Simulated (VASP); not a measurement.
Output of a VASP run:

OSZICAR:
```
       N       E                     dE             d eps       ncg     rms          rms(c)
DAV:   1     0.521377794336E+03    0.52138E+03   -0.26510E+04  1548   0.130E+03
DAV:   2     0.333448664374E+02   -0.48803E+03   -0.47454E+03  1645   0.333E+02
DAV:   3    -0.232928658720E+02   -0.56638E+02   -0.55490E+02  1873   0.135E+02
DAV:   4    -0.259738014017E+02   -0.26809E+01   -0.26679E+01  1909   0.300E+01
DAV:   5    -0.260835874315E+02   -0.10979E+00   -0.10973E+00  2349   0.615E+00    0.106E+01
DAV:   6    -0.254536047101E+02    0.62998E+00   -0.20849E+00  1761   0.151E+01    0.735E+00
DAV:   7    -0.254577661523E+02   -0.41614E-02   -0.91946E-01  2082   0.437E+00    0.336E+00
DAV:   8    -0.254577387245E+02    0.27428E-04   -0.35057E-02  1793   0.116E+00    0.139E+00
DAV:   9    -0.254583901585E+02   -0.65143E-03   -0.11981E-02  2114   0.688E-01    0.396E-01
DAV:  10    -0.254592423517E+02   -0.85219E-03   -0.24348E-03  1756   0.250E-01    0.644E-02
DAV:  11    -0.254592941851E+02   -0.51833E-04   -0.32678E-04  1930   0.143E-01    0.642E-02
DAV:  12    -0.254593312240E+02   -0.37039E-04   -0.73580E-05  1839   0.433E-02    0.229E-02
DAV:  13    -0.254593612177E+02   -0.29994E-04   -0.33909E-05  1509   0.231E-02    0.627E-03
DAV:  14    -0.254593633328E+02   -0.21150E-05   -0.17044E-06  1436   0.997E-03    0.303E-03
DAV:  15    -0.254593642769E+02   -0.94414E-06   -0.20383E-06  1293   0.758E-03
   1 F= -.25459364E+02 E0= -.25459189E+02  d E =-.351180E-03
```

File OUTCAR:
```
------------------------ aborting loop because EDIFF is reached ----------------------------------------
  FORCE on cell =-STRESS in cart. coord.  units (eV):
  Direction    XX          YY          ZZ          XY          YZ          ZX
  --------------------------------------------------------------------------------------
  Total       -0.1083468     -0.1083468      0.0800562      0.0000000      0.0000000      0.0000000
  in kB       -0.6200869     -0.6200869      0.4581747      0.0000000      0.0000000      0.0000000
  external PRESSURE =      -0.2606663 kB  Pullay stress =       0.0000000 kB
  volume of cell :      279.95
      direct lattice vectors                 reciprocal lattice vectors
    -3.290173207  3.290173207  6.465121499     0.000000000  0.151967683  0.077338067
     3.290173207 -3.290173207  6.465121499     0.151967683  0.000000000  0.077338067
     3.290173207  3.290173207 -6.465121499     0.151967683  0.151967683  0.000000000
  FREE ENERGIE OF THE ION-ELECTRON SYSTEM (eV)
  ---------------------------------------------------
  free  energy   TOTEN  =       -25.4593642769 eV

  energy  without entropy=      -25.4590130966  energy(sigma->0) =      -25.45918869
```
(Selected blocks of OUTCAR.)

**POSCAR**
```
InAgTe2
1
   -3.2901732070     3.2901732070     6.4651214986
    3.2901732070    -3.2901732070     6.4651214986
    3.2901732070     3.2901732070    -6.4651214986
Ag In Te
2 2 4
Direct
  0.7500000000   0.2500000000   0.5000000000
  0.0000000000   0.0000000000   0.0000000000
  0.2500000000   0.7500000000   0.5000000000
  0.5000000000   0.5000000000   0.0000000000
  0.1196715014   0.1250000000   0.4946715014
  0.6303284986   0.6250000000   0.5053284986
  0.3750000000   0.8803284986   0.0053284986
  0.8750000000   0.3696715014   0.9946715014
```

Q: Reconstruct the remaining input files.

A: Several could match; the one computed here: the input of the run itself, PBE GGA, plane waves, VASP's PBE PAW potentials (set 64).

**KPOINTS**
```
K-points
0
G
5 5 5
```

**INCAR**
```
LMAXMIX=4   # l cut-off of mixed one-centre charges
NELM=100   # most electronic steps
LASPH=.TRUE.   # aspherical one-centre terms
ISMEAR=0   # Gaussian
SIGMA=0.05   # width (eV)
PREC=Accurate
LCHARG=.TRUE.
SYSTEM=InAgTe2
LREAL=.FALSE.   # projection in real space or not
LWAVE=.FALSE.
GGA=PE
EDIFF=1E-6
ALGO=Normal   # blocked Davidson
ENCUT=400   # plane-wave cut-off (eV)
```

POTCAR, in this order: Ag In_d Te (PBE.64 set). Program: vasp_std.

The structure was generated: InAgTe2 was put into the chalcopyrite type (I-42d), which need not be its known phase. It was relaxed first.
